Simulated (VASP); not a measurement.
## MgSe (relaxed from the 6H structure, space group P6_3mc): computed properties

Calculation: r2SCAN meta-GGA, VASP's PBE PAW potentials (set 64) (plane waves; VASP).

```
Item                                                                                                  Value
---------------------------------------------  ------------------------------------------------------------
space group                                                                                    P6_3mc (186)
cell                                           a = b = 4.2025 Å, c = 20.5415 Å, α = β = 90.00°, γ = 120.00°
volume per atom                                                                              26.18 Å^3/atom
band gap (over mesh and band path)                                                                  3.35 eV
smallest direct gap (over mesh and band path)                                                       3.35 eV
band-edge character                                                                          direct, Γ to Γ
density                                                                                          3.27 g/cm³
```

Space group P6₃mc (No. 186); a = 4.203 Å, b = 4.203 Å, c = 20.542 Å, α = 90.00°, β = 90.00°, γ = 120.00°

| atom | site | symmetry | x | y | z |
|---|---|---|---|---|---|
| Mg | 2a | 3m. | 0.0000 | 0.0000 | 0.4998 |
| Mg | 2b | 3m. | 0.3333 | 0.6667 | 0.3333 |
| Mg | 2b | 3m. | 0.6667 | 0.3333 | 0.1666 |
| Se | 2a | 3m. | 0.0000 | 0.0000 | 0.3746 |
| Se | 2b | 3m. | 0.3333 | 0.6667 | 0.2080 |
| Se | 2b | 3m. | 0.6667 | 0.3333 | 0.0414 |

The structure was generated: MgSe was put into the 6H type (P6_3mc), which need not be its known phase. It was relaxed first. Symmetry was kept, so distortions that lower it aren't found.
